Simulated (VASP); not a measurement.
Input:

```xyz
4
Lattice="4.2695 2.1347 2.1347 2.1347 4.2695 2.1347 2.1347 2.1347 4.2695" Properties=species:S:1:pos:R:3 pbc="T T T"
Ni     0.0000     0.0000     0.0000
Ni     4.2695     4.2695     4.2695
O      2.1347     2.1347     2.1347
O      6.4042     6.4042     6.4042
```
Starting moments (μB, in the order of the record's atoms Ni Ni O O): 2.0 -2.0 0.0 0.0.

Method: PBE GGA, VASP's PBE PAW potentials (set 64) (plane waves; VASP). Settings: 400 eV cut-off, 9×9×9 Γ-centred mesh, Fermi-Dirac smearing of 0.020 eV, potentials Ni O.

At this cut-off the stress carries a Pulay error, which pulls relaxed volumes low. Energy and stress use the plane-wave basis of the starting cell.

The ions, cell shape and volume are relaxed. Give the cell that the relaxation ends in.

```xyz
4
Lattice="4.1637 2.0782 2.0782 2.0782 4.1637 2.0782 2.0782 2.0782 4.1637" Properties=species:S:1:pos:R:3 pbc="T T T"
Ni     0.0000     0.0000     0.0000
Ni     4.1600     4.1600     4.1600
O      2.0800     2.0800     2.0800
O      6.2401     6.2401     6.2401
```
Space group Fm-3m (225), at a tolerance of 0.03 Å. The cell ends with 0.00 μB, on the sites 1.34 -1.34 0.00 0.00 μB.

How do energy and volume change from the first to the last step?

The energy (σ→0) changes by -34.2 meV/atom and the volume by -7.0 %, in 5 ionic steps.

```tsv
step	E(σ→0) (eV)	max force (eV/Å)	pressure (GPa)	volume (Å³)
1	-23.4541	0.000	-15.09	38.91
2	-23.4831	0.000	16.56	33.98
3	-23.5908	0.000	-0.14	36.19
4	-23.5908	0.000	0.18	36.14
5	-23.5909	0.000	-0.05	36.19
```

The structure is a typed NiO crystal. This run relaxes it. Symmetry was kept, so distortions that lower it aren't found. The run is one of a series of settings (EDIFFG = -0.01, IBRION = 2, ISIF = 3, NSW = 50 against the base run), some of them coarse on purpose.
